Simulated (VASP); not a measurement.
# La2TeS2 (P-3m1) in VASP: single point with r2SCAN

Aim: the single point of La2TeS2 with r2SCAN.

Everything below comes from runs of VASP 6.6.1. Logs are shortened: lines on timing, memory, paths and dates and some standing lists are left out, and cuts for length are marked.

### 1 The cell of the first run

The structure is trigonal, space group P-3m1 (No. 164). Conventional cell: a = 4.739 Å, b = 4.739 Å, c = 7.853 Å, α = 90.00°, β = 90.00°, γ = 120.00°. La (site symmetry 3m) has 4 S at 2.84 to 2.90 Å and 3 Te at 3.45 Å within 3.7 Å. Within 4.5 Å of Te (site symmetry -3m) lie 6 La at 3.45 Å and 6 S at 3.96 Å. S (site symmetry 3m) has 4 La at 2.84 to 2.90 Å and 3 S at 3.47 Å within 3.7 Å.

### 2 Single point, r2SCAN

POSCAR reads:

```
La2TeS2
1.0
    4.7393186021      0.0000000000      0.0000000000
   -2.3696593010      4.1043703060      0.0000000000
    0.0000000000      0.0000000000      7.8525177907
La Te S
2 1 2
Direct
    0.6666666667      0.3333333333      0.7332082163
    0.3333333333      0.6666666667      0.2667917837
    0.0000000000      0.0000000000      0.0000000000
    0.6666666667      0.3333333333      0.3637821620
    0.3333333333      0.6666666667      0.6362178380
```

INCAR.step1 reads:

```
SYSTEM = La2TeS2
PREC = Accurate
ENCUT = 520
ISMEAR = 0
SIGMA = 0.01
LREAL = .False.
LASPH = .True.
NELM = 60
NBANDS = 28
GGA = PE
ALGO = Normal
EDIFF = 1E-4
LWAVE = .True.
LCHARG = .False.
```

INCAR.step2 reads:

```
SYSTEM = La2TeS2
PREC = Accurate
ENCUT = 520
EDIFF = 1E-7
ISMEAR = 0
SIGMA = 0.01
LREAL = .False.
LASPH = .True.
NELM = 60
ALGO = Normal
ISIF = 2
LWAVE = .False.
LCHARG = .False.
METAGGA = R2SCAN
LMIXTAU = .True.
NBANDS = 28
ISTART = 1
```

KPOINTS reads:

```
regular mesh
0
Gamma
  6 6 4
  0 0 0
```

Potentials or basis: VASP PAW PBE potentials, release 64 (La, Te, S).

Started as:

```
cat potpaw_PBE.64/La/POTCAR potpaw_PBE.64/Te/POTCAR potpaw_PBE.64/S/POTCAR > POTCAR
cp INCAR.step1 INCAR
mpirun -np 1 vasp_std > vasp.out
cp INCAR.step2 INCAR
mpirun -np 1 vasp_std > vasp.out
```

OUTCAR:

```text
SYSTEM = La2TeS2
   PREC = Accurate
   ENCUT = 520
   EDIFF = 1E-7
   ISMEAR = 0
   LREAL = .False.
   LASPH = .True.
   NELM = 60
   ISIF = 2
   METAGGA = R2SCAN
   ISTART = 1

 ion  position               nearest neighbor table
   1  0.667  0.333  0.733-   5 2.84   5 2.84   5 2.84   4 2.90   3 3.45   3 3.45   3 3.45
   2  0.333  0.667  0.267-   4 2.84   4 2.84   4 2.84   5 2.90   3 3.45   3 3.45   3 3.45
   3  0.000  0.000  0.000-   1 3.45   2 3.45   2 3.45   1 3.45   1 3.45   2 3.45
   4  0.667  0.333  0.364-   2 2.84   2 2.84   2 2.84   1 2.90
   5  0.333  0.667  0.636-   1 2.84   1 2.84   1 2.84   2 2.90

  LATTYP: Found a hexagonal cell.
 ALAT       =     4.7393186021
 C/A-ratio  =     1.6568875085

  Lattice vectors:

 A1 = (   4.7393186021,   0.0000000000,   0.0000000000)
 A2 = (  -2.3696593010,   4.1043703060,   0.0000000000)
 A3 = (   0.0000000000,   0.0000000000,   7.8525177907)

Analysis of symmetry for initial positions (statically):
=====================================================================
 Subroutine PRICEL returns:
 Original cell was already a primitive cell.

 Routine SETGRP: Setting up the symmetry group for a
 hexagonal supercell.

 Subroutine GETGRP returns: Found 12 space group operations
 (whereof 12 operations were pure point group operations)
 out of a pool of 24 trial point group operations.

The static configuration has the point symmetry D_3d.

Analysis of symmetry for dynamics (positions and initial velocities):
=====================================================================
 Subroutine PRICEL returns:
 Original cell was already a primitive cell.

 Routine SETGRP: Setting up the symmetry group for a
 hexagonal supercell.

 Subroutine GETGRP returns: Found 12 space group operations
 (whereof 12 operations were pure point group operations)
 out of a pool of 24 trial point group operations.

The dynamic configuration has the point symmetry D_3d.

 Subroutine INISYM returns: Found 12 space group operations
 (whereof 12 operations are pure point group operations),
 and found     1 'primitive' translations

----------------------------------------------------------------------------------------

                                     Primitive cell

  volume of cell :     152.7465

  direct lattice vectors                    reciprocal lattice vectors
     4.739318602  0.000000000  0.000000000     0.211000797  0.121821367  0.000000000
    -2.369659301  4.104370306  0.000000000     0.000000000  0.243642733  0.000000000
     0.000000000  0.000000000  7.852517791     0.000000000  0.000000000  0.127347690

  length of vectors
     4.739318602  4.739318602  7.852517791     0.243642733  0.243642733  0.127347690

  position of ions in fractional coordinates (direct lattice)
     0.666666667  0.333333333  0.733208216
     0.333333333  0.666666667  0.266791784
     0.000000000  0.000000000  0.000000000
     0.666666667  0.333333333  0.363782162
     0.333333333  0.666666667  0.636217838

  ion indices of the primitive-cell ions
   primitive index   ion index
                 1           1
                 2           2
                 3           3
                 4           4
                 5           5

----------------------------------------------------------------------------------------

 KPOINTS: regular mesh

Automatic generation of k-mesh.
 Grid dimensions read from file:
 generate k-points for:    6    6    4

 Generating k-lattice:

  Cartesian coordinates                     Fractional coordinates (reciprocal lattice)
     0.035166799  0.020303561  0.000000000     0.166666667 -0.000000000  0.000000000
     0.000000000  0.040607122  0.000000000     0.000000000  0.166666667  0.000000000
     0.000000000  0.000000000  0.031836922     0.000000000  0.000000000  0.250000000

  Length of vectors
     0.040607122  0.040607122  0.031836922

  Shift w.r.t. Gamma in fractional coordinates (k-lattice)
     0.000000000  0.000000000  0.000000000

 Subroutine IBZKPT returns following result:
 ===========================================

 Found     24 irreducible k-points:

 Following reciprocal coordinates:
            Coordinates               Weight
  0.000000  0.000000  0.000000      1.000000
  0.166667  0.000000  0.000000      6.000000
  0.333333 -0.000000  0.000000      6.000000
  0.500000 -0.000000  0.000000      3.000000
  0.166667  0.166667  0.000000      6.000000
  0.333333  0.166667  0.000000     12.000000
[... 16 lines left out ...]
  0.333333  0.166667  0.500000     12.000000
  0.333333  0.333333  0.500000      2.000000
   k-points           NKPTS =     24   k-points in BZ     NKDIM =     24   number of bands    NBANDS=     28
   number of dos      NEDOS =    301   number of ions     NIONS =      5
   total plane-waves  NPLWV =  77760
   dimension x,y,z NGX =    36 NGY =   36 NGZ =   60
   dimension x,y,z NGXF=    72 NGYF=   72 NGZF=  120
   ions per type =               2   1   2
   NGX,Y,Z   is equivalent  to a cutoff of  12.63, 12.63, 12.70 a.u.
   NGXF,Y,Z  is equivalent  to a cutoff of  25.26, 25.26, 25.41 a.u.
 SYSTEM =  La2TeS2
   PREC   = accura    normal or accurate (medium, high low for compatibility)
   ISTART =      1    job   : 0-new  1-cont  2-samecut
   ICHARG =      0    charge: 1-file 2-atom 10-const
   ISPIN  =      1    spin polarized calculation?
   LNONCOLLINEAR =      F non collinear calculations
   LSORBIT =      F    spin-orbit coupling
   LASPH  =      T    aspherical Exc in radial PAW
   ENCUT  =  520.0 eV  38.22 Ry    6.18 a.u.   8.81  8.81 14.60*2*pi/ulx,y,z
   NELM   =     60;   NELMIN=  2; NELMDL=  0     # of ELM steps
   EDIFF  = 0.1E-06   stopping-criterion for ELM
   LREAL  =      F    real-space projection
   EDIFFG = 0.1E-05   stopping-criterion for IOM
   NSW    =      0    number of steps for IOM
   IBRION =     -1    ionic relax: 0-MD 1-quasi-New 2-CG
   NFREE  =      0    steps in history (QN), initial steepest desc. (CG)
   ISIF   =      2    stress and relaxation
   ISYM   =      2    0-nonsym 1-usesym 2-fastsym
   POTIM  = 0.5000    time-step for ionic-motion
   TEBEG  =    0.0;   TEEND  =   0.0 temperature during run
   PSTRESS=    0.0 pullay stress
   NELECT =      40.0000    total number of electrons
   NUPDOWN=      -1.0000    fix difference up-down
   EMIN   =  10.00;   EMAX   =-10.00  energy-range for DOS
   EFERMI =   0.00;   METHOD = LEGACY
   ISMEAR =     0;   SIGMA  =   0.01  broadening in eV -4-tet -1-fermi 0-gaus
   EFERMI_NEDOS =   21; number of points for ismear=-14 and -15
   IALGO  =     38    algorithm
   IMIX   =      4    mixing-type and parameters
     AMIX     =   0.40;   BMIX     =  1.00
     AMIX_MAG =   1.60;   BMIX_MAG =  1.00
  volume/ion in A,a.u.               =      30.55       206.16
  Fermi-wavevector in a.u.,A,eV,Ry     =   1.047380  1.979262 14.925664  1.097005
  Thomas-Fermi vector in A             =   2.182258
   LORBIT       =      0    0 simple, 1 ext, 2 COOP (PROOUT), +10 PAW based schemes
   METAGGA = R2SCAN    functional components
   LHFCALC =     F    Hartree Fock is set to
   AEXX    =    0.0000 exact exchange contribution
   IVDW    =     0    specifies the selected vdW correction
   LEPSILON=     F    determine dielectric tensor
   LRPA    =     F    only Hartree local field effects (RPA)
 non-spin polarized calculation
 Gauss-broadening in eV      SIGMA  =   0.01
  energy-cutoff  :      520.00
  volume of cell :      152.75
 maximum number of plane-waves:      4136
 NGX is ok and might be reduce to    36
   NGX = 17   NGY = 17   NGZ = 29

 number of electron      39.9999998 magnetization

 Free energy of the ion-electron system (eV)
  ---------------------------------------------------
  ext. energy  EPLUGINS =         0.00000000
  ---------------------------------------------------
  free energy    TOTEN  =      -112.67766236 eV

  energy without entropy =     -112.67766236  energy(sigma->0) =     -112.67766236

 E-fermi :   5.2601     XC(G=0):  -9.5856

 val. band max:        5.1424989232   @ k =   0.0000   0.0000   0.0000
 cond. band min:       7.3084129118   @ k =   0.3333   0.3333   0.0000
 fundamental gap:      2.1659139886
 Fermi energy:         5.2601158131

 k-point     1 :       0.0000    0.0000    0.0000
  band No.  band energies     occupation
      1     -27.8384      2.00000
      2     -27.8214      2.00000
      3     -11.4754      2.00000
      4     -11.1115      2.00000
      5     -11.1114      2.00000
      6     -11.0739      2.00000
[... 20 lines left out ...]
     27       8.5998      0.00000
     28       8.6171      0.00000

 k-point     2 :       0.1667    0.0000    0.0000
  band No.  band energies     occupation
      1     -27.8346      2.00000
      2     -27.8196      2.00000
      3     -11.4656      2.00000
      4     -11.2200      2.00000
      5     -11.1501      2.00000
      6     -11.1285      2.00000
[... 20 lines left out ...]
     27       8.5730      0.00000
     28       8.5874      0.00000

 k-point     3 :       0.3333   -0.0000    0.0000
  band No.  band energies     occupation
      1     -27.8264      2.00000
      2     -27.8166      2.00000
      3     -11.5039      2.00000
      4     -11.4224      2.00000
      5     -11.2062      2.00000
      6     -11.1607      2.00000
[... 20 lines left out ...]
     27       8.4898      0.00000
     28       8.5409      0.00000

 k-point     4 :       0.5000   -0.0000    0.0000
  band No.  band energies     occupation
      1     -27.8215      2.00000
      2     -27.8158      2.00000
      3     -11.5413      2.00000
      4     -11.5302      2.00000
      5     -11.1761      2.00000
      6     -11.1746      2.00000
[... 578 lines left out ...]
     27       8.5423      0.00000
     28       8.5448      0.00000

 k-point    23 :       0.3333    0.1667    0.5000
  band No.  band energies     occupation
      1     -27.8206      2.00000
      2     -27.8168      2.00000
      3     -11.5544      2.00000
      4     -11.5032      2.00000
      5     -11.1978      2.00000
      6     -11.1721      2.00000
[... 20 lines left out ...]
     27       8.5140      0.00000
     28       8.5443      0.00000

 k-point    24 :       0.3333    0.3333    0.5000
  band No.  band energies     occupation
      1     -27.8173      2.00000
      2     -27.8173      2.00000
      3     -11.5336      2.00000
      4     -11.5336      2.00000
      5     -11.2397      2.00000
      6     -11.2231      2.00000
[... 20 lines left out ...]
     27       8.5299      0.00000
     28       8.5471      0.00000

------------------------ aborting loop because EDIFF is reached ----------------------------------------

  FORCE on cell =-STRESS in cart. coord.  units (eV):
  Direction    XX          YY          ZZ          XY          YZ          ZX
  --------------------------------------------------------------------------------------
  -------------------------------------------------------------------------------------
  Total       -0.1384681     -0.1384681     -0.1032439     -0.0000000     -0.0000000      0.0000000
  in kB       -1.4524087     -1.4524087     -1.0829382     -0.0000000     -0.0000000      0.0000000
  external PRESSURE =      -1.3292519 kB  Pullay stress =       0.0000000 kB

 VOLUME and BASIS-vectors are now :
 -----------------------------------------------------------------------------
  energy-cutoff  :      520.00
  volume of cell :      152.75
      direct lattice vectors                 reciprocal lattice vectors
     4.739318602  0.000000000  0.000000000     0.211000797  0.121821367  0.000000000
    -2.369659301  4.104370306  0.000000000     0.000000000  0.243642733  0.000000000
     0.000000000  0.000000000  7.852517791     0.000000000  0.000000000  0.127347690

 POSITION                                       TOTAL-FORCE (eV/Angst)
 -----------------------------------------------------------------------------------
      2.36966      1.36812      5.75753        -0.000000      0.000000     -0.016292
     -0.00000      2.73625      2.09499         0.000000     -0.000000      0.016292
      0.00000      0.00000      0.00000         0.000000      0.000000      0.000000
      2.36966      1.36812      2.85661        -0.000000      0.000000     -0.001434
     -0.00000      2.73625      4.99591        -0.000000      0.000000      0.001434
 -----------------------------------------------------------------------------------
    total drift:                                0.000000     -0.000000      0.000000

  FREE ENERGIE OF THE ION-ELECTRON SYSTEM (eV)
  ---------------------------------------------------
  free  energy   TOTEN  =      -112.6776623558 eV

  energy  without entropy=     -112.6776623558  energy(sigma->0) =     -112.67766236
```

It took 4.3 min on 1 thread of Intel Xeon 6975P-C (Granite Rapids), shared host; peak memory 0.37 GiB.

Results:

| Property | Result |
| --- | --- |
| Free energy | -112.6777 eV |
| Pressure | -0.1 GPa |
| Largest force | 0.016 eV/Å |
| Band gap on the k mesh | 2.17 eV (least direct gap 2.52 eV) |

Forces in eV/Å, atoms in the order of the input:
```
La   0.000  0.000 -0.016
La   0.000  0.000  0.016
Te   0.000  0.000  0.000
S    0.000  0.000 -0.001
S    0.000  0.000  0.001
```

Caveat: the PAW data sets were made with another functional, which shifts forces and pressure a little; spin-orbit coupling is left out, which moves the levels of the heavy elements.
